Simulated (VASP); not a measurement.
# K15PbF16 (a cell with a defect) in VASP: single point with PBE

Aim: the single point of K15PbF16 (a cell with a defect) with PBE.

Program: VASP 6.6.1. These are calculated values, not measurements. Logs are shortened: lines on timing, memory, paths and dates and some standing lists are left out, and cuts for length are marked.

### 1 The cell of the first run

The cell holds a defect, 32 atoms: a = 9.256 Å, b = 9.256 Å, c = 9.256 Å, α = 109.47°, β = 109.47°, γ = 109.47°.

### 2 Single point, PBE

File INCAR:

```
PREC     = Accurate       # precision mode
ENCUT    = 520            # plane-wave cutoff, eV
EDIFF    = 1E-6           # SCF threshold, eV
ISMEAR   = 0              # smearing method
SIGMA    = 0.01           # smearing width, eV
LREAL    = Auto         
LASPH    = True           # aspherical terms in the spheres
NELM     = 60             # most SCF steps
ALGO     = Normal         # electronic algorithm
ISIF     = 2              # what is computed and relaxed
LWAVE    = False          # write WAVECAR
LCHARG   = False          # write CHGCAR
GGA      = PE             # functional
NBANDS   = 152            # bands
NELECT   = 260.0        
LUSENCCL = False
```

File KPOINTS:

```
regular mesh
0
Gamma
  2 2 2
```

File POSCAR:

```
K15PbF16
1.0
   -5.3437000000      5.3437000000      5.3437000000
    5.3437000000     -5.3437000000      5.3437000000
    5.3437000000      5.3437000000     -5.3437000000
Pb K F
1 15 16
Direct
    0.0000000000      0.0000000000      0.0000000000
    0.2527306127      0.2527306127      0.5054612253
    0.5000000000      0.5000000000      0.0000000000
    0.7472693873      0.7472693873      0.4945387747
    0.2527306127      0.5054612253      0.2527306127
    0.4945387747      0.7472693873      0.7472693873
    0.7472693873      0.0000000000      0.2527306127
    0.0000000000      0.2527306127      0.7472693873
    0.5000000000      0.0000000000      0.5000000000
    0.7472693873      0.2527306127      0.0000000000
    0.0000000000      0.5000000000      0.5000000000
    0.2527306127      0.7472693873      0.0000000000
    0.7472693873      0.4945387747      0.7472693873
    0.0000000000      0.7472693873      0.2527306127
    0.2527306127      0.0000000000      0.7472693873
    0.5054612253      0.2527306127      0.2527306127
    0.5000000000      0.5000000000      0.5000000000
    0.7659962102      0.7659962102      0.0000000000
    0.0000000000      0.0000000000      0.5000000000
    0.2340037898      0.2340037898      0.0000000000
    0.7659962102      0.0000000000      0.7659962102
    0.0000000000      0.2340037898      0.2340037898
    0.2500000000      0.5000000000      0.7500000000
    0.5000000000      0.7500000000      0.2500000000
    0.0000000000      0.5000000000      0.0000000000
    0.2500000000      0.7500000000      0.5000000000
    0.5000000000      0.0000000000      0.0000000000
    0.7500000000      0.2500000000      0.5000000000
    0.2340037898      0.0000000000      0.2340037898
    0.5000000000      0.2500000000      0.7500000000
    0.7500000000      0.5000000000      0.2500000000
    0.0000000000      0.7659962102      0.7659962102
```

Potentials or basis: VASP PAW PBE potentials, release 64 (Pb_d, K_sv, F).

Run with:

```bash
cat potpaw_PBE.64/Pb_d/POTCAR potpaw_PBE.64/K_sv/POTCAR potpaw_PBE.64/F/POTCAR > POTCAR
mpirun -np 1 vasp_std > vasp.out
```

OUTCAR:

```text
PREC = Accurate
   ENCUT = 520
   EDIFF = 1E-6
   ISMEAR = 0
   LREAL = Auto
   LASPH = True
   NELM = 60
   ISIF = 2
   GGA = PE
   NELECT = 260.0

 ion  position               nearest neighbor table
   1  0.000  0.000  0.000-  18 2.50  20 2.50  21 2.50  22 2.50  29 2.50  32 2.50  16 3.82   5 3.82
                             2 3.82   4 3.82  13 3.82   6 3.82  12 3.82  14 3.82  15 3.82   7 3.82
   2  0.253  0.253  0.505-  23 2.64  30 2.64  17 2.67  19 2.67  29 2.71  22 2.71   3 3.74   6 3.74
                            13 3.74   8 3.74  15 3.74   9 3.78  11 3.78   1 3.82
   3  0.500  0.500  0.000-  23 2.67  24 2.67  30 2.67  31 2.67  18 2.84  20 2.84  10 3.74  12 3.74
                             2 3.74   4 3.74  13 3.78  16 3.78   5 3.78   6 3.78  14 3.78   7 3.78
   4  0.747  0.747  0.495-  24 2.64  31 2.64  17 2.67  19 2.67  21 2.71  32 2.71   3 3.74   5 3.74
                            16 3.74  14 3.74   7 3.74   9 3.78  11 3.78   1 3.82
   5  0.253  0.505  0.253-  24 2.64  26 2.64  17 2.67  25 2.67  22 2.71  20 2.71   9 3.74   6 3.74
                             4 3.74  12 3.74  14 3.74   3 3.78  11 3.78   1 3.82
   6  0.495  0.747  0.747-  23 2.64  26 2.64  17 2.67  27 2.67  21 2.71  18 2.71  11 3.74   5 3.74
                             2 3.74  12 3.74  15 3.74   9 3.78   3 3.78   1 3.82
   7  0.747  0.000  0.253-  24 2.64  28 2.64  27 2.67  19 2.67  22 2.71  18 2.71   9 3.74   8 3.74
                            12 3.74   4 3.74  16 3.74  11 3.78   3 3.78   1 3.82
   8  0.000  0.253  0.747-  23 2.64  28 2.64  25 2.67  19 2.67  21 2.71  20 2.71  11 3.74   7 3.74
                            12 3.74   2 3.74  13 3.74   3 3.78   9 3.78   1 3.82
   9  0.500  0.000  0.500-  24 2.67  26 2.67  28 2.67  30 2.67  29 2.84  21 2.84   7 3.74  15 3.74
[... 17 lines left out ...]
  19  0.000  0.000  0.500-   7 2.67   8 2.67  14 2.67  15 2.67   2 2.67   4 2.67
  20  0.234  0.234  0.000-   1 2.50   5 2.71  16 2.71  15 2.71   8 2.71   3 2.84
  21  0.766  0.000  0.766-   1 2.50   4 2.71   6 2.71   8 2.71  10 2.71   9 2.84
  22  0.000  0.234  0.234-   1 2.50   2 2.71   5 2.71   7 2.71  10 2.71  11 2.84
[... 8 lines left out ...]
  31  0.750  0.500  0.250-  10 2.64  14 2.64   4 2.64  16 2.64   3 2.67  11 2.67
  32  0.000  0.766  0.766-   1 2.50   4 2.71  13 2.71  12 2.71  15 2.71  11 2.84

  LATTYP: Found a body centered cubic cell.
 ALAT       =    10.6874000000

  Lattice vectors:

 A1 = (  -5.3437000000,   5.3437000000,   5.3437000000)
 A2 = (   5.3437000000,  -5.3437000000,   5.3437000000)
 A3 = (   5.3437000000,   5.3437000000,  -5.3437000000)

Analysis of symmetry for initial positions (statically):
=====================================================================
 Subroutine PRICEL returns:
 Original cell was already a primitive cell.

 Routine SETGRP: Setting up the symmetry group for a
 body centered cubic supercell.

 Subroutine GETGRP returns: Found 48 space group operations
 (whereof 48 operations were pure point group operations)
[... 168 lines left out ...]
   EFERMI =   0.00;   METHOD = LEGACY
   ISMEAR =     0;   SIGMA  =   0.01  broadening in eV -4-tet -1-fermi 0-gaus
   EFERMI_NEDOS =   21; number of points for ismear=-14 and -15
   IALGO  =     38    algorithm
   IMIX   =      4    mixing-type and parameters
     AMIX     =   0.40;   BMIX     =  1.00
     AMIX_MAG =   1.60;   BMIX_MAG =  1.00
  volume/ion in A,a.u.               =      19.07       128.72
  Fermi-wavevector in a.u.,A,eV,Ry     =   1.231792  2.327748 20.644261  1.517310
  Thomas-Fermi vector in A             =   2.366587
   LORBIT       =      0    0 simple, 1 ext, 2 COOP (PROOUT), +10 PAW based schemes
   GGA     = PE    functional components
   LHFCALC =     F    Hartree Fock is set to
   AEXX    =    0.0000 exact exchange contribution
   IVDW    =     0    specifies the selected vdW correction
   LEPSILON=     F    determine dielectric tensor
   LRPA    =     F    only Hartree local field effects (RPA)
 non-spin polarized calculation
 Gauss-broadening in eV      SIGMA  =   0.01
  energy-cutoff  :      520.00
  volume of cell :      610.36
 maximum number of plane-waves:     16452
 NGX is ok and might be reduce to    70
   NGX = 35   NGY = 35   NGZ = 35

 number of electron     260.0000163 magnetization

 Free energy of the ion-electron system (eV)
  ---------------------------------------------------
  ext. energy  EPLUGINS =         0.00000000
  ---------------------------------------------------
  free energy    TOTEN  =      -134.27912974 eV

  energy without entropy =     -134.27912974  energy(sigma->0) =     -134.27912974

 E-fermi :  -1.5061     XC(G=0):  -8.4652

 val. band max:       -1.6099880152   @ k =   0.5000   0.0000   0.0000
 cond. band min:       3.7681363769   @ k =   0.5000   0.0000   0.0000
 fundamental gap:      5.3781243921
 Fermi energy:        -1.5061035610

 k-point     1 :       0.0000    0.0000    0.0000
  band No.  band energies     occupation
      1     -28.7153      2.00000
      2     -28.7045      2.00000
      3     -28.7045      2.00000
      4     -28.4424      2.00000
      5     -28.3887      2.00000
      6     -28.3887      2.00000
[... 424 lines left out ...]
    141       6.5034      0.00000
    142       6.5034      0.00000
 [bands above 142 left out]

------------------------ aborting loop because EDIFF is reached ----------------------------------------

  FORCE on cell =-STRESS in cart. coord.  units (eV):
  Direction    XX          YY          ZZ          XY          YZ          ZX
  --------------------------------------------------------------------------------------
  -------------------------------------------------------------------------------------
  Total        1.5157873      1.5157873      1.5157873     -0.0000000     -0.0000000     -0.0000000
  in kB        3.9788965      3.9788965      3.9788965     -0.0000000     -0.0000000     -0.0000000
  external PRESSURE =       3.9788965 kB  Pullay stress =       0.0000000 kB

 VOLUME and BASIS-vectors are now :
 -----------------------------------------------------------------------------
  energy-cutoff  :      520.00
  volume of cell :      610.36
      direct lattice vectors                 reciprocal lattice vectors
    -5.343700000  5.343700000  5.343700000     0.000000000  0.093568127  0.093568127
     5.343700000 -5.343700000  5.343700000     0.093568127  0.000000000  0.093568127
     5.343700000  5.343700000 -5.343700000     0.093568127  0.093568127  0.000000000

 POSITION                                       TOTAL-FORCE (eV/Angst)
 -----------------------------------------------------------------------------------
      0.00000      0.00000      0.00000         0.000000      0.000000     -0.000000
      2.70103      2.70103      0.00000        -0.008093     -0.008093      0.000000
      0.00000      0.00000      5.34370         0.000000      0.000000     -0.000000
      2.64267      2.64267      5.34370         0.008093      0.008093     -0.000000
      2.70103      0.00000      2.70103        -0.008093      0.000000     -0.008093
      5.34370      2.64267      2.64267        -0.000000      0.008093      0.008093
[... 24 lines left out ...]
     -0.00000      2.67185      5.34370         0.000000      0.000000      0.000000
      8.18651      0.00000      0.00000         0.006558      0.000000      0.000000
 -----------------------------------------------------------------------------------
    total drift:                               -0.000000      0.000000     -0.000000

  FREE ENERGIE OF THE ION-ELECTRON SYSTEM (eV)
  ---------------------------------------------------
  free  energy   TOTEN  =      -134.2791297399 eV

  energy  without entropy=     -134.2791297399  energy(sigma->0) =     -134.27912974
```

stdout:

```text
Offloading initialized ...    1 GPUs detected
 POSCAR found type information on POSCAR PbK F
 POSCAR found :  3 types and      32 ions
 scaLAPACK will be used selectively (only on CPU)
 LDA part: xc-table for (Slater+PW92), standard interpolation
 POSCAR, INCAR and KPOINTS ok, starting setup
 FFT: planning ... GRIDC
 FFT: planning ... GRID_SOFT
 FFT: planning ... GRID
 WAVECAR not read
 entering main loop
 the old and the new charge density differ
 old charge density:   261.00000 new  260.00002
    0.249E+01
```

Wall time 43 s (1 × NVIDIA H100 80GB with 1 thread of AMD EPYC 7R13 (Zen 3), shared host); peak memory 1.6 GiB.

What came out:

| Item | Value |
| --- | --- |
| Free energy | -134.2791 eV |
| Largest force | 0.011 eV/Å |

Forces on the atoms (eV/Å):
```
Pb   0.000  0.000  0.000
K   -0.008 -0.008  0.000
K    0.000  0.000  0.000
K    0.008  0.008  0.000
K   -0.008  0.000 -0.008
K    0.000  0.008  0.008
K   -0.008  0.000  0.008
K    0.000  0.008 -0.008
K    0.000  0.000  0.000
K   -0.008  0.008  0.000
K    0.000  0.000  0.000
K    0.008 -0.008  0.000
K    0.008  0.000  0.008
K    0.000 -0.008  0.008
K    0.008  0.000 -0.008
K    0.000 -0.008 -0.008
F    0.000  0.000  0.000
F    0.000  0.000  0.007
F    0.000  0.000  0.000
F    0.000  0.000 -0.007
F    0.000  0.007  0.000
F   -0.007  0.000  0.000
F    0.000  0.000  0.000
F    0.000  0.000  0.000
F    0.000  0.000  0.000
F    0.000  0.000  0.000
F    0.000  0.000  0.000
F    0.000  0.000  0.000
F    0.000 -0.007  0.000
F    0.000  0.000  0.000
F    0.000  0.000  0.000
F    0.007  0.000  0.000
```

Caveat: the cell carries a net charge on a neutralising background, which shifts energy and pressure; the cell is charged against a uniform background, so pressure and absolute levels hang on convention; spin-orbit coupling is left out, which moves the levels of the heavy elements.
